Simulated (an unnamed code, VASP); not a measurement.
# Y2BrO2F in two plane-wave programs, part 2 of 2

One calculation is typed for both programs; each brings its own data sets. How far apart do they land? The cell is invented: As first built, before any earlier steps moved the atoms or strained the cell (in the runner's words): F for half of the Br in the YBrO structure of space group P4/nmm. It may not be a known or stable phase. The two relaxations start from unlike cells of this crystal (the structure described is the unnamed code's start), so only their ends are compared.

VASP 6.6.1 and the unnamed code.

So far: Set-up; VASP: relaxation of cell and atoms, LDA.

## (3) the unnamed code: relaxation of cell and atoms, LDA

Level of this step: the unnamed code beside VASP: Kohn-Sham DFT, plane waves, LDA (unnamed code).

The unnamed code runs on its default PAW (the set named soft_2) files.

Its own start cell and the same functional (in two slightly different forms), mesh and smearing now go to the unnamed code, which takes its cutoff from its data sets.

Contents of input.yaml:

```yaml
crystal:
  lattice:
    - [3.6841436378, 0.0, 0.0]
    - [0.0, 3.6841436378, 0.0]
    - [0.0, 0.0, 8.2905060222]
  atoms:
    - { symbol: "Y", position: [0.0, 0.5, 0.13018625] }
    - { symbol: "Y", position: [0.5, 0.0, 0.86981375] }
    - { symbol: Br, position: [0.0, 0.5, 0.67877723] }
    - { symbol: F, position: [0.5, 0.0, 0.32122277] }
    - { symbol: O, position: [0.0, 0.0, 0.0] }
    - { symbol: O, position: [0.5, 0.5, 0.0] }
kpoints:
  mp_grid: { grid: [6, 6, 4] }
scf:
  occupations: { method: gaussian, width: 0.03 }
hamiltonian:
  xc: lda
output:
  forces: true
  stress: true
relax:
  f_tol: 0.02
  max_steps: 60
  cell: {}
```

Launch:

```console
$ dft run input.yaml --threads 2 --pin off --max-ram 4096MiB --backend cpu --events-out ev --progress --plain --runs-dir out
```

Numbers of over 12 decimals in the logs are rounded to 6 here.

Output:

```text
Engine: dft, aarch64-unknown-linux-gnu
Pseudopotentials: kind: paw
Pseudopotential: Y, paw, valence charge 11, recommended cutoff 420 eV (normal), Y.paw
Pseudopotential: Br, paw, valence charge 7, recommended cutoff 420 eV (normal), Br.paw
Pseudopotential: F, paw, valence charge 7, recommended cutoff 420 eV (normal), F.paw
Pseudopotential: O, paw, valence charge 6, recommended cutoff 420 eV (normal), O.paw
Functional definition: SPW92
  exchange = slater_x
  correlation = pw_c
Crystal: 6 atoms, lattice volume = 112.526 Å³
Basis set: ecut = 420 eV, 2219 PW (Γ)
Bands: 30, of which v1, the nominal top of the filled ones, is band 24 counted from 1 (23 counted from 0)
Symmetry: 8 space group operations
Space group: P4mm (ITA 99), of the structure as read, at distance tolerance 4.8e-5 Å
k-points: 30 of 144 (time reversal used)
Non-local potential: Y, projectors of the file, l = 0: 3, l = 1: 2, l = 2: 2, l = 3: 1
Non-local potential: Br, projectors of the file, l = 0: 2, l = 1: 2, l = 2: 2
Non-local potential: F, projectors of the file, l = 0: 2, l = 1: 2, l = 2: 1
Non-local potential: O, projectors of the file, l = 0: 2, l = 1: 2, l = 2: 1
PAW form: soft (Blöchl's): semilocal exchange-correlation on the pseudo side does not see the compensation charge
PAW frozen core: Y, regenerated for the run's functional, and the local potential with it (the file was generated under x = pbe(κ = 0.804, μ = 0.219515), c = pbe(β = 0.066725))
PAW frozen core: Br, regenerated for the run's functional, and the local potential with it (the file was generated under x = pbe(κ = 0.804, μ = 0.219515), c = pbe(β = 0.066725))
PAW frozen core: F, regenerated for the run's functional, and the local potential with it (the file was generated under x = pbe(κ = 0.804, μ = 0.219515), c = pbe(β = 0.066725))
PAW frozen core: O, regenerated for the run's functional, and the local potential with it (the file was generated under x = pbe(κ = 0.804, μ = 0.219515), c = pbe(β = 0.066725))
PAW one-centre angular grid: Y, 590 points (default); XC on 64 Gauss nodes
PAW one-centre angular grid: Br, 110 points (default); XC on 64 Gauss nodes
PAW one-centre angular grid: F, 110 points (default); XC on 64 Gauss nodes
PAW one-centre angular grid: O, 110 points (default); XC on 64 Gauss nodes
Initial density: superposition of atomic densities (neutral atoms: chi_scale 0, normalization atom), corrected by the library's trained network
Initial wavefunctions: pseudopotential atomic-orbital guess
Functional: x = slater, c = lda
SCF iter   1: F=—  HF=-12100.363277 eV  |F-HF|=—  |Δ(HF+E_count)|=         —  Δρ=1.13e-2  dr2=1.29e-1  ethr=1.77e-3  ⟨swp⟩=6.8  Hψ=4185  notcnv=0
preconditioner: auto → Resta (q_TF=auto, 2.367 Å⁻¹)  ε∞=3.3  [insulator: Δε(μ)=4.449 eV  Ē_g=15.342 eV  σ=0.030 eV  W_gap=1.00  n_scr=26 (ndim 8)  ℏωp=23.2 eV  f_vac=0.150  D(μ)=0.00/eV (n_scr^D=0)  ε∞_Penn≈3.3]
SCF iter   2: F=—  HF=-12100.336007 eV  |F-HF|=—  |Δ(HF+E_count)|=   2.73e-2  Δρ=4.50e-3  dr2=1.29e-2  ethr=2.68e-4  ⟨swp⟩=2.0  Hψ=1703  notcnv=0  defer=39
SCF iter   3: F=—  HF=-12100.333115 eV  |F-HF|=—  |Δ(HF+E_count)|=   2.89e-3  Δρ=1.98e-3  dr2=3.76e-3  ethr=2.70e-5  ⟨swp⟩=2.0  Hψ=1418  notcnv=0  defer=42
SCF iter   4: F=—  HF=-12100.332182 eV  |F-HF|=—  |Δ(HF+E_count)|=   9.32e-4  Δρ=8.30e-4  dr2=7.12e-4  ethr=7.84e-6  ⟨swp⟩=2.1  Hψ=1311  notcnv=0  defer=42
SCF iter   5: F=—  HF=-12100.332013 eV  |F-HF|=—  |Δ(HF+E_count)|=   1.69e-4  Δρ=2.28e-4  dr2=7.32e-5  ethr=1.48e-6  ⟨swp⟩=2.0  Hψ=1313  notcnv=0  defer=42
SCF iter   6: F=—  HF=-12100.332003 eV  |F-HF|=—  |Δ(HF+E_count)|=   9.67e-6  Δρ=9.53e-5  dr2=9.16e-6  ethr=1.53e-7  ⟨swp⟩=2.0  Hψ=1306  notcnv=0  defer=42
SCF iter   7: F=—  HF=-12100.332002 eV  |F-HF|=—  |Δ(HF+E_count)|=   1.11e-6  Δρ=1.74e-5  dr2=4.53e-7  ethr=1.91e-8  ⟨swp⟩=2.1  Hψ=1313  notcnv=0  defer=42
SCF iter   8: F=-12100.332002 eV  HF=-12100.332002 eV  |F-HF|=5.74e-9  |Δ(HF+E_count)|=   3.98e-8  Δρ=3.66e-6  dr2=2.31e-8  ethr=2.08e-10  ⟨swp⟩=5.0  Hψ=3478  notcnv=0
SCF 1 converged in 8 iterations: F = -12100.332002 eV  dr2 = 2.31e-8
  greatest PAW one-centre occupation: 0.993 electrons in one spin orbital (limit 2), on the Y atom at site 1 (counted from 0), in its partial waves of l = 0
relax step   1: F+E_penalty+E_count = -12100.33200216 eV  Δ(F+E_penalty+E_count) = +0.000e0 eV  max|allowed force component| = 2.798e0 eV/Å  Δτ_max = 0.0000 Å  P = +2.575 GPa  Ω = 112.526 Å³  (8 SCF iters, dr2 threshold 1.00e-7 eV, accepted)
[...]
relax step  11: F+E_penalty+E_count = -12101.54848391 eV  Δ(F+E_penalty+E_count) = +1.371e-2 eV  max|allowed force component| = 1.095e-2 eV/Å  Δτ_max = 0.0000 Å  P = -0.274 GPa  Ω = 94.813 Å³  stress off target by 4.70e-1 GPa  SCF on the basis re-selected at this cell (its energy is not comparable with the rows above)  (7 SCF iters)
[...]
relax step  12: F+E_penalty+E_count = -12101.55061912 eV  Δ(F+E_penalty+E_count) = -2.135e-3 eV  max|allowed force component| = 3.138e-2 eV/Å  Δτ_max = 0.0129 Å  P = +0.063 GPa  Ω = 94.355 Å³  energy of the carried Pulay correction = +1.502e-3 eV  (6 SCF iters, dr2 threshold 5.52e-7 eV, accepted)
[...]
relax step  13: F+E_penalty+E_count = -12101.55049897 eV  Δ(F+E_penalty+E_count) = +1.202e-4 eV  max|allowed force component| = 3.635e-3 eV/Å  Δτ_max = 0.0020 Å  P = +0.003 GPa  Ω = 94.402 Å³  energy of the carried Pulay correction = +1.350e-3 eV  (5 SCF iters, dr2 threshold 6.15e-8 eV, accepted)
[...]
relax step  14: F+E_penalty+E_count = -12101.54931612 eV  Δ(F+E_penalty+E_count) = +1.183e-3 eV  max|allowed force component| = 3.578e-3 eV/Å  Δτ_max = 0.0000 Å  P = -0.016 GPa  Ω = 94.402 Å³  stress off target by 3.73e-2 GPa  SCF on the basis re-selected at this cell (its energy is not comparable with the rows above)  (5 SCF iters)
basis re-selected at this cell: Δ(F+E_penalty+E_count) = +1.183e-3 eV, ΔP = -0.018 GPa vs the last step (what re-selecting the basis moved, of the pressure what is left beyond the Pulay correction that the steps carried, after the strain that the cell walked since its last selection, with what the two solves' SCF thresholds leave and, on support functions, any second-order correction that the steps lacked; it is no m [...]
SCF converged after 5 iterations
Free energy (F): -12101.549316 eV
Harris-Foulkes:  -12101.549316 eV  (|F-HF|=1.09e-11)
Internal energy: -12101.549316 eV  (E = F + TS)
E sigma→0 (E₀):  -12101.549316 eV
Fermi energy:    9.843880 eV
--- Per-component energies (eV) ---
  E_band       = -211.917267
  E_kinetic    = 1307.886384
  E_local      = -3139.994269  (includes V_loc(G=0)·N_el)
  E_nonlocal   = 355.327693
  E_hartree    = 1164.306160
  E_xc         = -833.827852
  E_vxc        = -797.417137  (∫ρ·V_xc dr)
  E_paw        = -8091.580421  (= ΣΔE_a)
  E_vpaw       = -266.339439  (= ΣTr[D̂ρ^β])
  E_aug_tail   = 0.007061  (compensation charges beyond the density's cutoff)
  E_ewald      = -2864.846849
  E_core_change = 1.172778  (= ΣΔE_core)
  E_smearing   = -0.000000  (= −TS)
  E_closure    = 0.000000  (closes the sum)
  Σ components = -12101.549316   (vs F -12101.549316, Δ=0.00e0)
--- Forces (eV/Å), atoms counted from 1 ---
  atom   1  Y     -0.00000000     0.00000000    -0.00214240
  atom   2  Y      0.00000000     0.00000000    -0.00269721
  atom   3  Br     0.00000000     0.00000000    -0.00256281
  atom   4  F      0.00000000     0.00000000     0.00024546
  atom   5  O     -0.00000000     0.00000000     0.00357752
  atom   6  O     -0.00000000     0.00000000     0.00357752
  max |Σ_I F_I| component: 1.93e-6 eV/Å
--- Stress (GPa, compression-positive) ---
       -0.005029       0.000000      -0.000000
        0.000000      -0.005029      -0.000000
       -0.000000      -0.000000      -0.037349
  P = ⅓ Tr σ = -0.0158 GPa (-0.158 kbar)
--- Relaxed structure (12 steps of the walk, 12 accepted, 2 SCFs on fresh bases) ---
  F+E_penalty+E_count = -12101.54931612 eV   max|allowed force component| = 3.578e-3 eV/Å   (the final SCF, on the basis selected at the relaxed cell)
  cell:  # Å, volume = 94.4019 Å³
    - [3.721317, 0, 0]
    - [0, 3.721317, 0.0]
    - [0, 0.0, 6.816909]
  atoms:
    - { symbol: Y, position: [0, 0.500000, 0.187082] }
    - { symbol: Y, position: [0.500000, 0, 0.855884] }
    - { symbol: Br, position: [0, 0.500000, 0.614827] }
    - { symbol: F, position: [0.500000, 0, 0.314655] }
    - { symbol: O, position: [0, 0, 0.013776] }
    - { symbol: O, position: [0.500000, 0.500000, 0.013776] }
```

Run time: 1.8 min. Hardware: 2 threads of Arm Neoverse N1, shared host; peak memory 0.46 GiB.

## (4) Comparison

Known differences besides the potentials themselves: the two LDA forms differ slightly; the cutoff is 420 eV in the unnamed code and 600 eV in VASP; VASP's log shows a relativistic correction to its local exchange, the unnamed code's none; the unnamed code adds a Pulay correction to the stress that steers its cell, VASP none. Total energies have different zeros and are not compared.

Compared:

```
                                         quantity  unnamed  VASP  difference
                                      volume (Å³)   94.40  94.26     +0.16 %
edge a after relaxation, in the typed setting (Å)   3.721  3.723     -0.03 %
edge c after relaxation, in the typed setting (Å)   6.817  6.802     +0.22 %
```

## (5) Outcome

| Quantity | Value |
| --- | --- |
| difference in edge c after relaxation, in the typed setting (relaxation of cell and atoms, LDA) | 0.22 % |

The difference in edge c after relaxation, in the typed setting is 0.22 % (relaxation of cell and atoms, LDA), within the 1.2 % picked in this series as the mark of a large difference, as far as the stopping tolerances let one tell. How closely two codes agree says nothing of how well the functional describes the real material.

[Lines on the potential files, build, host, timing and source positions are cut from VASP's logs without a mark.]

[Logs are printed without paths, hosts, clocks, repeated set-up lines and the standing remarks that a program may print on its own settings, such as how far it seeks lower states.]

[Hosts, paths, dates, database ids (printed as entryN), source tags and the programs' standing remarks are cut or masked in the printed files.]

[VASP runs that did not converge can be left out without a line of their own.]
